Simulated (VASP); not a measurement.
# ScSi2Rh in VASP: single point with r2SCAN

Aim: the single point of ScSi2Rh with r2SCAN.

Program: VASP 6.6.1. These are calculated values, not measurements. Logs are shortened: lines on timing, memory, paths and dates and some standing lists are left out, and cuts for length are marked.

### Step 1. The cell of the first run

The cell holds a disordered packing, 16 atoms: a = 6.184 Å, b = 6.411 Å, c = 6.748 Å, α = 110.08°, β = 94.72°, γ = 85.98°.

### Step 2. Single point, r2SCAN

POSCAR

```
ScSi2Rh
1.0
    6.1460660000      0.6761730000     -0.1020890000
   -0.2529900000      6.1340200000     -1.8481560000
   -0.4015530000     -0.4125610000      6.7236100000
Sc Si Rh
4 8 4
Direct
    0.2164530000      0.7363730000      0.3100600000
    0.9256470000      0.0071740000      0.1420620000
    0.7423890000      0.6806500000      0.2718570000
    0.0276320000      0.4353550000      0.9295080000
    0.1401190000      0.5853550000      0.5948650000
    0.0244840000      0.2511380000      0.5245140000
    0.2238550000      0.7681500000      0.9263950000
    0.6736360000      0.3396120000      0.7234050000
    0.7109410000      0.2766050000      0.0269620000
    0.5111720000      0.0419240000      0.7764300000
    0.3223690000      0.1094200000      0.1042850000
    0.4294100000      0.4541770000      0.9683970000
    0.6056740000      0.7355640000      0.8932900000
    0.5069730000      0.5085720000      0.4886910000
    0.4244110000      0.1180850000      0.4582310000
    0.1244450000      0.9981080000      0.7149170000
```

INCAR.step1

```
  PREC = Accurate
  ENCUT = 440
  ISMEAR = -1
  SIGMA = 0.1
  LREAL = F
  LASPH = T
  NELM = 120
  NBANDS = 82
  GGA = PE
  ALGO = Normal
  EDIFF = 1E-5
  LWAVE = T
  LCHARG = F
  GGA_COMPAT = F
```

INCAR.step2

```
  PREC = Accurate
  ENCUT = 440
  EDIFF = 1E-6
  ISMEAR = -1
  SIGMA = 0.1
  LREAL = F
  LASPH = T
  NELM = 120
  ALGO = Normal
  ISIF = 2
  LWAVE = F
  LCHARG = F
  METAGGA = R2SCAN
  LMIXTAU = T
  NBANDS = 82
  ISTART = 1
  GGA_COMPAT = F
```

KPOINTS

```
Automatic mesh
0
Gamma
  3 3 3
  0 0 0.5
```

Potentials or basis: VASP PAW PBE potentials, release 64 (Sc_sv, Si, Rh_pv).

Launch:

```sh
$ cat potpaw_PBE.64/Sc_sv/POTCAR potpaw_PBE.64/Si/POTCAR potpaw_PBE.64/Rh_pv/POTCAR > POTCAR
$ cp INCAR.step1 INCAR
$ mpirun -np 1 vasp_std > vasp.out
$ cp INCAR.step2 INCAR
$ mpirun -np 1 vasp_std > vasp.out
```

OUTCAR:

```text
PREC = Accurate
   ENCUT = 440
   EDIFF = 1E-6
   ISMEAR = -1
   LREAL = F
   LASPH = T
   NELM = 120
   ISIF = 2
   METAGGA = R2SCAN
   ISTART = 1

 ion  position               nearest neighbor table
   1  0.216  0.736  0.310-   5 2.52   7 2.67  15 2.68  14 2.70  16 2.75  12 2.76   4 2.85   2 2.85
                             3 2.96   3 3.27  11 3.28
   2  0.926  0.007  0.142-   9 2.40   7 2.53   6 2.57  11 2.64  13 2.77   1 2.85   3 2.86  16 3.21

   3  0.742  0.681  0.272-   9 2.56  14 2.68  13 2.75  12 2.78   2 2.86   4 2.95   1 2.96  15 3.24
                             1 3.27
   4  0.028  0.435  0.930-  12 2.48   8 2.49   9 2.50   7 2.53   6 2.58  16 2.73   1 2.85   5 2.89
                             3 2.95  11 3.14  13 3.18
   5  0.140  0.585  0.595-   7 2.18   6 2.19  14 2.40  16 2.48   1 2.52   4 2.89  15 3.25
   6  0.024  0.251  0.525-   5 2.19  16 2.41   2 2.57   8 2.57   4 2.58  15 2.58
   7  0.224  0.768  0.926-   5 2.18  11 2.21  13 2.38  12 2.39  16 2.40   2 2.53   4 2.53   1 2.67
                            10 3.04
   8  0.674  0.340  0.723-   9 2.21  12 2.23  14 2.34  10 2.36  15 2.39  13 2.42   4 2.49   6 2.57

   9  0.711  0.277  0.027-  12 2.10  10 2.20   8 2.21   2 2.40   4 2.50   3 2.56  11 2.85
  10  0.511  0.042  0.776-   9 2.20   8 2.36  15 2.37  13 2.38  16 2.41  11 2.48  12 2.55   7 3.04

  11  0.322  0.109  0.104-   7 2.21  15 2.40  10 2.48   2 2.64  16 2.69  12 2.80   9 2.85  13 2.88
                             4 3.14  14 3.15   1 3.28
  12  0.429  0.454  0.968-   9 2.10   8 2.23  13 2.39   7 2.39   4 2.48  10 2.55   1 2.76   3 2.78
                            11 2.80
  13  0.606  0.736  0.893-  10 2.38   7 2.38  12 2.39   8 2.42  14 2.66   3 2.75   2 2.77  11 2.88
                             4 3.18
  14  0.507  0.509  0.489-   8 2.34   5 2.40  15 2.53  13 2.66   3 2.68   1 2.70  11 3.15
  15  0.424  0.118  0.458-  10 2.37   8 2.39  11 2.40  14 2.53   6 2.58   1 2.68  16 2.95   3 3.24
                             5 3.25
  16  0.124  0.998  0.715-   7 2.40  10 2.41   6 2.41   5 2.48  11 2.69   4 2.73   1 2.75  15 2.95
                             2 3.21

  LATTYP: Found a triclinic cell.
 ALAT       =     6.7482133060
 B/A-ratio  =     1.1181380115
 C/A-ratio  =     0.9163895547
 COS(alpha) =     0.0139709811
 COS(beta)  =     0.0822733420
 COS(gamma) =     0.6025946724

  Lattice vectors:

 A1 = (  -0.4015530000,  -0.4125610000,   6.7236100000)
 A2 = (  -0.6545430000,   5.7214590000,   4.8754540000)
 A3 = (  -6.1460660000,  -0.6761730000,   0.1020890000)

Analysis of symmetry for initial positions (statically):
=====================================================================
 Subroutine PRICEL returns:
 Original cell was already a primitive cell.

 Routine SETGRP: Setting up the symmetry group for a
 triclinic supercell.

 Subroutine GETGRP returns: Found  1 space group operations
 (whereof  1 operations were pure point group operations)
 out of a pool of  2 trial point group operations.

The static configuration has the point symmetry C_1 .

Analysis of symmetry for dynamics (positions and initial velocities):
=====================================================================
 Subroutine PRICEL returns:
 Original cell was already a primitive cell.

 Routine SETGRP: Setting up the symmetry group for a
 triclinic supercell.

 Subroutine GETGRP returns: Found  1 space group operations
 (whereof  1 operations were pure point group operations)
 out of a pool of  2 trial point group operations.

The dynamic configuration has the point symmetry C_1 .

 Subroutine INISYM returns: Found  1 space group operations
 (whereof  1 operations are pure point group operations),
 and found     1 'primitive' translations

----------------------------------------------------------------------------------------

                                     Primitive cell

  volume of cell :     250.1843

  direct lattice vectors                    reciprocal lattice vectors
     6.146066000  0.676173000 -0.102089000     0.161801812  0.009765354  0.010262464
    -0.252990000  6.134020000 -1.848156000    -0.018003547  0.165009349  0.009049758
    -0.401553000 -0.412561000  6.723610000    -0.002491991  0.045505309  0.151373005

  length of vectors
     6.183992187  6.411387206  6.748213306     0.162420771  0.166235108  0.158084565

  position of ions in fractional coordinates (direct lattice)
     0.216453000  0.736373000  0.310060000
[... 46 lines left out ...]
     0.053933937  0.003255118  0.003420821     0.333333333 -0.000000000  0.000000000
    -0.006001182  0.055003116  0.003016586    -0.000000000  0.333333333 -0.000000000
    -0.000830664  0.015168436  0.050457668     0.000000000  0.000000000  0.333333333

  Length of vectors
     0.054140257  0.055411703  0.052694855

  Shift w.r.t. Gamma in fractional coordinates (k-lattice)
     0.000000000  0.000000000  0.500000000

 Subroutine IBZKPT returns following result:
 ===========================================

 Found     14 irreducible k-points:

 Following reciprocal coordinates:
            Coordinates               Weight
 -0.000000 -0.000000  0.166667      2.000000
  0.333333 -0.000000  0.166667      2.000000
 -0.333333  0.000000  0.166667      2.000000
 -0.000000  0.333333  0.166667      2.000000
  0.333333  0.333333  0.166667      2.000000
 -0.333333  0.333333  0.166667      2.000000
 -0.000000 -0.333333  0.166667      2.000000
  0.333333 -0.333333  0.166667      2.000000
 -0.333333 -0.333333  0.166667      2.000000
  0.000000  0.000000  0.500000      1.000000
  0.333333 -0.000000  0.500000      2.000000
  0.000000  0.333333  0.500000      2.000000
  0.333333  0.333333  0.500000      2.000000
 -0.333333  0.333333  0.500000      2.000000
   k-points           NKPTS =     14   k-points in BZ     NKDIM =     14   number of bands    NBANDS=     82
   number of dos      NEDOS =    301   number of ions     NIONS =     16
   total plane-waves  NPLWV =  96768
   dimension x,y,z NGX =    42 NGY =   48 NGZ =   48
   dimension x,y,z NGXF=    84 NGYF=   96 NGZF=   96
   ions per type =               4   8   4
   NGX,Y,Z   is equivalent  to a cutoff of  11.29, 12.45, 11.83 a.u.
   NGXF,Y,Z  is equivalent  to a cutoff of  22.58, 24.89, 23.65 a.u.
 SYSTEM =  unknown system
   PREC   = accura    normal or accurate (medium, high low for compatibility)
   ISTART =      1    job   : 0-new  1-cont  2-samecut
   ICHARG =      0    charge: 1-file 2-atom 10-const
   ISPIN  =      1    spin polarized calculation?
   LNONCOLLINEAR =      F non collinear calculations
   LSORBIT =      F    spin-orbit coupling
   LASPH  =      T    aspherical Exc in radial PAW
   ENCUT  =  440.0 eV  32.34 Ry    5.69 a.u.  10.58 10.97 11.54*2*pi/ulx,y,z
   NELM   =    120;   NELMIN=  2; NELMDL=  0     # of ELM steps
   EDIFF  = 0.1E-05   stopping-criterion for ELM
   LREAL  =      F    real-space projection
   EDIFFG = 0.1E-04   stopping-criterion for IOM
   NSW    =      0    number of steps for IOM
   IBRION =     -1    ionic relax: 0-MD 1-quasi-New 2-CG
   NFREE  =      0    steps in history (QN), initial steepest desc. (CG)
   ISIF   =      2    stress and relaxation
   ISYM   =      2    0-nonsym 1-usesym 2-fastsym
   POTIM  = 0.5000    time-step for ionic-motion
   TEBEG  =    0.0;   TEEND  =   0.0 temperature during run
   PSTRESS=    0.0 pullay stress
   NELECT =     136.0000    total number of electrons
   NUPDOWN=      -1.0000    fix difference up-down
   EMIN   =  10.00;   EMAX   =-10.00  energy-range for DOS
   EFERMI =   0.00;   METHOD = LEGACY
   ISMEAR =    -1;   SIGMA  =   0.10  broadening in eV -4-tet -1-fermi 0-gaus
   EFERMI_NEDOS =   21; number of points for ismear=-14 and -15
   IALGO  =     38    algorithm
   IMIX   =      4    mixing-type and parameters
     AMIX     =   0.40;   BMIX     =  1.00
     AMIX_MAG =   1.60;   BMIX_MAG =  1.00
  volume/ion in A,a.u.               =      15.64       105.52
  Fermi-wavevector in a.u.,A,eV,Ry     =   1.336086  2.524836 24.288112  1.785126
  Thomas-Fermi vector in A             =   2.464740
   LORBIT       =      0    0 simple, 1 ext, 2 COOP (PROOUT), +10 PAW based schemes
   METAGGA = R2SCAN    functional components
   LHFCALC =     F    Hartree Fock is set to
   AEXX    =    0.0000 exact exchange contribution
   IVDW    =     0    specifies the selected vdW correction
   LEPSILON=     F    determine dielectric tensor
   LRPA    =     F    only Hartree local field effects (RPA)
 non-spin polarized calculation
  energy-cutoff  :      440.00
  volume of cell :      250.18
 maximum number of plane-waves:      5264
 NGX is ok and might be reduce to    42
   NGX = 21   NGY = 21   NGZ = 23

 number of electron     135.9999994 magnetization

 Free energy of the ion-electron system (eV)
  ---------------------------------------------------
  ext. energy  EPLUGINS =         0.00000000
  ---------------------------------------------------
  free energy    TOTEN  =      -209.99477054 eV

  energy without entropy =     -209.69002727  energy(sigma->0) =     -209.84239891

 E-fermi :   8.5961     XC(G=0): -12.2185

 val. band max:        8.5753607236   @ k =  -0.0000  -0.0000   0.1667
 cond. band min:       8.5961540621   @ k =  -0.3333   0.3333   0.1667
 fundamental gap:      0.0207933385
 Fermi energy:         8.5961210035

 k-point     1 :      -0.0000   -0.0000    0.1667
  band No.  band energies     occupation
      1     -42.8963      2.00000
      2     -42.4888      2.00000
      3     -42.2114      2.00000
      4     -41.9018      2.00000
      5     -39.5978      2.00000
      6     -39.4609      2.00000
[... 1151 lines left out ...]
     79      10.7167      0.00000
     80      11.0408      0.00000
 [bands above 80 left out]

------------------------ aborting loop because EDIFF is reached ----------------------------------------

  FORCE on cell =-STRESS in cart. coord.  units (eV):
  Direction    XX          YY          ZZ          XY          YZ          ZX
  --------------------------------------------------------------------------------------
  -------------------------------------------------------------------------------------
  Total       30.6263607     35.2676613     32.5179043      6.2795988     -0.4215581      1.1224469
  in kB      196.1308169    225.8536454    208.2442376     40.2144695     -2.6996528      7.1881351
  external PRESSURE =     210.0762333 kB  Pullay stress =       0.0000000 kB

 VOLUME and BASIS-vectors are now :
 -----------------------------------------------------------------------------
  energy-cutoff  :      440.00
  volume of cell :      250.18
      direct lattice vectors                 reciprocal lattice vectors
     6.146066000  0.676173000 -0.102089000     0.161801812  0.009765354  0.010262464
    -0.252990000  6.134020000 -1.848156000    -0.018003547  0.165009349  0.009049758
    -0.401553000 -0.412561000  6.723610000    -0.002491991  0.045505309  0.151373005

 POSITION                                       TOTAL-FORCE (eV/Angst)
 -----------------------------------------------------------------------------------
      1.01953      4.53537      0.70169         1.895694      0.973408      0.286290
      5.63023      0.61129      0.84741        -0.822647     -0.045355     -0.083234
      4.28141      4.56495      0.49412        -1.387865      0.660882      2.631133
     -0.31356      2.30568      5.44222         0.500892     -0.356778      0.041027
      0.47422      3.43991      2.90351        -0.261351      0.206558     -1.199161
     -0.12368      1.34065      3.05999        -0.671552     -1.801378      0.010203
[... 8 lines left out ...]
      2.39458      0.82226      2.81940        -0.914301     -1.019004      0.038097
      0.22526      5.91161      2.94946         0.577009     -0.277676      0.042442
 -----------------------------------------------------------------------------------
    total drift:                                0.003408      0.001098     -0.000804

  FREE ENERGIE OF THE ION-ELECTRON SYSTEM (eV)
  ---------------------------------------------------
  free  energy   TOTEN  =      -209.9947705421 eV

  energy  without entropy=     -209.6900272742  energy(sigma->0) =     -209.84239891
```

Run time: 13 min. Hardware: 1 thread of AMD EPYC 9R45 (Zen 5), shared host; peak memory 0.39 GiB.

What came out:

```yaml
Free_energy: -209.9948 eV
Pressure: 21.0 GPa
Largest_force: 4.216 eV/Å
Band_gap_on_the_k_mesh: zero (bands 68 and 69 overlap by 0.11 eV)
```

Forces in eV/Å, atoms in the order of the input:
```
Sc   1.896  0.973  0.286
Sc  -0.823 -0.045 -0.083
Sc  -1.388  0.661  2.631
Sc   0.501 -0.357  0.041
Si  -0.261  0.207 -1.199
Si  -0.672 -1.801  0.010
Si   0.484 -0.469  0.278
Si   1.481 -0.152 -3.945
Si   1.845 -0.341  3.007
Si  -0.926 -2.687 -1.768
Si   0.879  1.883  0.743
Si  -2.604  1.764  1.522
Rh  -0.266  0.489  0.195
Rh   0.192  1.172 -1.800
Rh  -0.914 -1.019  0.038
Rh   0.577 -0.278  0.042
```

Caveat: the PAW data sets were made with another functional, which shifts forces and pressure a little.

The gap in the log of VASP goes by the Fermi energy; the results here count the filled bands.